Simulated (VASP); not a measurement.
# LuSi2Pt2 in VASP: further runs, part 2 of 2

VASP 6.6.1. The steps go on from the part before.

**5. Molecular dynamics, PBE**

The input, INCAR:

```
PREC = Accurate ; ENCUT = 520
EDIFF = 1E-5 ; ISMEAR = 1
SIGMA = 0.15 ; LREAL = F
LASPH = T ; NELM = 100
ALGO = Normal ; ISIF = 2
LWAVE = F ; LCHARG = T
GGA = PE ; IBRION = 0
NSW = 40 ; POTIM = 1.5
TEBEG = 900.0 ; TEEND = 900.0
ISYM = 0 ; NELMIN = 4
RANDOM_SEED = 902599 0 0 ; MDALGO = 2
SMASS = 0
```

The input, KPOINTS:

```
Automatic mesh
0
Gamma
  4 3 1
```

The input, POSCAR:

```
LuSi2Pt2
1.0
   -3.9766210000      0.0000000000      0.0000000000
    1.9037580000      5.2000280000      0.0000000000
    0.0000000000      0.0000000000    -14.8588340000
Si Lu Pt
2 1 2
Direct
    0.5551870000      0.1065540000      0.8743150000
    0.3023320000      0.6776020000      0.9514200000
    0.8486890000      0.7455830000      0.7778640000
    0.7409900000      0.4694200000      0.9719970000
    0.1684020000      0.3377250000      0.8408820000
```

Potentials or basis: VASP PAW PBE potentials, release 64 (Si, Lu, Pt).

Started as:

```bash
> cat potpaw_PBE.64/Si/POTCAR potpaw_PBE.64/Lu/POTCAR potpaw_PBE.64/Pt/POTCAR > POTCAR
> mpirun -np 1 vasp_std > vasp.out
```

OUTCAR:

```text
PREC = Accurate
   ENCUT = 520
   EDIFF = 1E-5
   ISMEAR = 1
   LREAL = F
   LASPH = T
   NELM = 100
   ISIF = 2
   GGA = PE
   IBRION = 0
   NSW = 40
   POTIM = 1.5
   TEBEG = 900.0
   ISYM = 0
   NELMIN = 4

 ion  position               nearest neighbor table
   1  0.555  0.107  0.874-   5 2.37   4 2.38   5 2.38   2 2.51   3 3.00   3 3.18
   2  0.302  0.678  0.951-   4 2.15   5 2.42   4 2.42   1 2.51   3 3.24   3 3.31
   3  0.849  0.746  0.778-   1 3.00   5 3.02   5 3.09   1 3.18   5 3.22   4 3.22   2 3.24   2 3.31

   4  0.741  0.469  0.972-   2 2.15   1 2.38   2 2.42   5 2.84   5 2.89   3 3.22
   5  0.168  0.338  0.841-   1 2.37   1 2.38   2 2.42   4 2.84   4 2.89   3 3.02   3 3.09   3 3.22

IMPORTANT INFORMATION: All symmetrisations will be switched off!
NOSYMM: (Re-)initialisation of all symmetry stuff for point group C_1.

----------------------------------------------------------------------------------------

                                     Primitive cell

  volume of cell :     307.2590

  direct lattice vectors                    reciprocal lattice vectors
[... 133 lines left out ...]
  -------------------------------------------------------------------------------------
  Total        2.7823784     -2.5941939     -1.4077249     -2.0584027     -2.7079992     -1.0251993
  in kB       14.5084882    -13.5272153     -7.3404682    -10.7333750    -14.1206438     -5.3458194
  external PRESSURE =      -2.1197317 kB  Pullay stress =       0.0000000 kB
[... 124 lines left out ...]
  ENERGY OF THE ELECTRON-ION-THERMOSTAT SYSTEM (eV)
  ---------------------------------------------------
% ion-electron   TOTEN  =       -27.794392  see above
  kinetic energy EKIN   =         0.436863
  kin. lattice  EKIN_LAT=         0.000000  (temperature  844.93 K)
  nose potential ES     =        -0.000649
  nose kinetic   EPS    =         0.000030
  ---------------------------------------------------
  total energy   ETOTAL =       -27.358149 eV

[... ionic steps 4 to 37 ...]

--------------------------------------- Ionic step       38  -------------------------------------------

 number of electron      53.0000001 magnetization

------------------------ aborting loop because EDIFF is reached ----------------------------------------
[... 93 lines left out ...]
--------------------------------------- Ionic step       40  -------------------------------------------

 number of electron      53.0000009 magnetization

 Free energy of the ion-electron system (eV)
  ---------------------------------------------------
  ext. energy  EPLUGINS =         0.00000000
  ---------------------------------------------------
  free energy    TOTEN  =       -28.24554420 eV

  energy without entropy =      -28.23848314  energy(sigma->0) =      -28.24319051

 E-fermi :  -0.4812     XC(G=0):  -4.6735

 val. band max:       -0.5623458723   @ k =  -0.2500   0.3333   0.0000
 cond. band min:      -0.4677579247   @ k =   0.2500  -0.0000   0.0000
 fundamental gap:      0.0945879476
 Fermi energy:        -0.4811612527

 k-point     1 :       0.0000    0.0000    0.0000
  band No.  band energies     occupation
      1     -57.7592      2.00000
      2     -28.5550      2.00000
      3     -28.3471      2.00000
      4     -28.2845      2.00000
      5     -10.7526      2.00000
      6      -8.3395      2.00000
[... 265 lines left out ...]
  ENERGY OF THE ELECTRON-ION-THERMOSTAT SYSTEM (eV)
  ---------------------------------------------------
% ion-electron   TOTEN  =       -28.245544  see above
  kinetic energy EKIN   =         0.469033
  kin. lattice  EKIN_LAT=         0.000000  (temperature  907.15 K)
  nose potential ES     =         0.364170
  nose kinetic   EPS    =         0.053896
  ---------------------------------------------------
  total energy   ETOTAL =       -27.358445 eV
```

OSZICAR:

```text
N       E                     dE             d eps       ncg     rms          rms(c)
DAV:   1     0.445636674157E+03    0.44564E+03   -0.20678E+04   579   0.297E+03
[... 253 lines left out ...]
     39 T=   813. E= -.27358405E+02 F= -.28230256E+02 E0= -.28227750E+02  EK= 0.42046E+00 SP= 0.40E+00 SK= 0.52E-01
       N       E                     dE             d eps       ncg     rms          rms(c)
DAV:   1    -0.282455409892E+02   -0.15286E-01   -0.23240E-03   297   0.177E+00    0.240E-03
DAV:   2    -0.282455434220E+02   -0.24328E-05   -0.22166E-05   361   0.311E-02    0.132E-03
DAV:   3    -0.282455439328E+02   -0.51084E-06   -0.34736E-06   266   0.163E-02    0.955E-04
DAV:   4    -0.282455442013E+02   -0.26851E-06   -0.16219E-06   245   0.899E-03
     40 T=   907. E= -.27358445E+02 F= -.28245544E+02 E0= -.28243191E+02  EK= 0.46903E+00 SP= 0.36E+00 SK= 0.54E-01
```

CONTCAR:

```text
LuSi2Pt2
   1.00000000000000
    -3.9766210000000002    0.0000000000000000    0.0000000000000000
     1.9037580000000001    5.2000279999999997    0.0000000000000000
     0.0000000000000000    0.0000000000000000  -14.8588339999999999
  Si              Lu              Pt
     2     1     2
Direct
     0.5585875394621328    0.1025875369410422    0.8601280752597180
     0.3830879428670862    0.7396231306447208    0.9621339707882709
     0.8288484523053051    0.6987526272612388    0.7834793937697225
     0.7420169697029861    0.4931116031724266    0.9689354538818947
     0.1730542711329830    0.3476775658240729    0.8394070959952629

 -0.46461939E-02  0.42376770E-02  0.23031065E-02
  0.51787989E-02  0.11469892E-02 -0.64340195E-03
 -0.41667323E-03 -0.39951473E-02 -0.33724849E-02
 -0.50319160E-03  0.26129931E-02  0.24121051E-02
  0.80022796E-03  0.19503734E-03  0.37373027E-03

           1
   1.50000000000000
  0.35388686E+00 -0.37016402E-01 -0.37800577E-01  0.39129535E+00
  0.56092531E+00  0.10380994E+00  0.85989558E+00
  0.38129287E+00  0.73995399E+00  0.96219892E+00
  0.82845391E+00  0.69760019E+00  0.78381985E+00
  0.74256762E+00  0.49386535E+00  0.96869195E+00
  0.17277936E+00  0.34773383E+00  0.83936937E+00
  0.00000000E+00  0.00000000E+00  0.00000000E+00
  0.00000000E+00  0.00000000E+00  0.00000000E+00
  0.00000000E+00  0.00000000E+00  0.00000000E+00
  0.00000000E+00  0.00000000E+00  0.00000000E+00
  0.00000000E+00  0.00000000E+00  0.00000000E+00
  0.00000000E+00  0.00000000E+00  0.00000000E+00
  0.00000000E+00  0.00000000E+00  0.00000000E+00
  0.00000000E+00  0.00000000E+00  0.00000000E+00
  0.00000000E+00  0.00000000E+00  0.00000000E+00
  0.00000000E+00  0.00000000E+00  0.00000000E+00
```

Wall time 10 min (1 thread of Intel Xeon 6975P-C (Granite Rapids), shared host); peak memory 0.53 GiB.

Step by step:
| step | potential energy change (eV) | largest force (eV/Å) | pressure (GPa) | volume (Å³) | temperature (K) |
| --- | --- | --- | --- | --- | --- |
| 1 | 0.0000 | 3.0640 | -0.21 | 307.26 | 890 |
| 2 | 0.0183 | 3.2644 | -0.18 | 307.26 | 865 |
| 3 | 0.0294 | 3.4079 | -0.19 | 307.26 | 845 |
| 4 | 0.0316 | 3.4839 | -0.17 | 307.26 | 843 |
| 5 | 0.0240 | 3.4909 | -0.22 | 307.26 | 861 |
| 6 | 0.0066 | 3.4259 | -0.27 | 307.26 | 899 |
| 7 | -0.0200 | 3.2936 | -0.34 | 307.26 | 955 |
| 8 | -0.0541 | 3.0975 | -0.44 | 307.26 | 1024 |
| 9 | -0.0938 | 2.8503 | -0.54 | 307.26 | 1101 |
| 10 | -0.1366 | 2.5595 | -0.67 | 307.26 | 1176 |
| 11 | -0.1798 | 2.2412 | -0.79 | 307.26 | 1244 |
| 12 | -0.2210 | 1.9059 | -0.92 | 307.26 | 1294 |
| 13 | -0.2583 | 1.5678 | -1.04 | 307.26 | 1322 |
| 14 | -0.2903 | 1.2950 | -1.16 | 307.26 | 1324 |
| 15 | -0.3160 | 1.2837 | -1.26 | 307.26 | 1300 |
| 16 | -0.3354 | 1.2710 | -1.36 | 307.26 | 1251 |
| 17 | -0.3486 | 1.2587 | -1.43 | 307.26 | 1182 |
| 18 | -0.3564 | 1.2466 | -1.51 | 307.26 | 1100 |
| 19 | -0.3596 | 1.2351 | -1.56 | 307.26 | 1011 |
| 20 | -0.3592 | 1.2223 | -1.61 | 307.26 | 920 |
| 21 | -0.3562 | 1.2094 | -1.64 | 307.26 | 832 |
| 22 | -0.3514 | 1.2651 | -1.68 | 307.26 | 750 |
| 23 | -0.3457 | 1.3457 | -1.69 | 307.26 | 676 |
| 24 | -0.3398 | 1.4167 | -1.71 | 307.26 | 611 |
| 25 | -0.3341 | 1.4802 | -1.71 | 307.26 | 557 |
| 26 | -0.3291 | 1.5341 | -1.72 | 307.26 | 513 |
| 27 | -0.3253 | 1.5793 | -1.72 | 307.26 | 478 |
| 28 | -0.3228 | 1.6170 | -1.72 | 307.26 | 453 |
| 29 | -0.3218 | 1.6464 | -1.71 | 307.26 | 438 |
| 30 | -0.3225 | 1.6679 | -1.71 | 307.26 | 432 |
| 31 | -0.3251 | 1.6826 | -1.70 | 307.26 | 434 |
| 32 | -0.3294 | 1.6906 | -1.68 | 307.26 | 446 |
| 33 | -0.3357 | 1.6918 | -1.66 | 307.26 | 468 |
| 34 | -0.3437 | 1.6873 | -1.64 | 307.26 | 498 |
| 35 | -0.3535 | 1.6765 | -1.61 | 307.26 | 540 |
| 36 | -0.3649 | 1.6594 | -1.59 | 307.26 | 592 |
| 37 | -0.3777 | 1.6362 | -1.55 | 307.26 | 655 |
| 38 | -0.3917 | 1.6067 | -1.52 | 307.26 | 729 |
| 39 | -0.4065 | 1.5721 | -1.47 | 307.26 | 813 |
| 40 | -0.4218 | 1.5299 | -1.42 | 307.26 | 907 |

Caveat: the k mesh is coarse (spacing up to 0.42 Å⁻¹), so the values aren't converged.
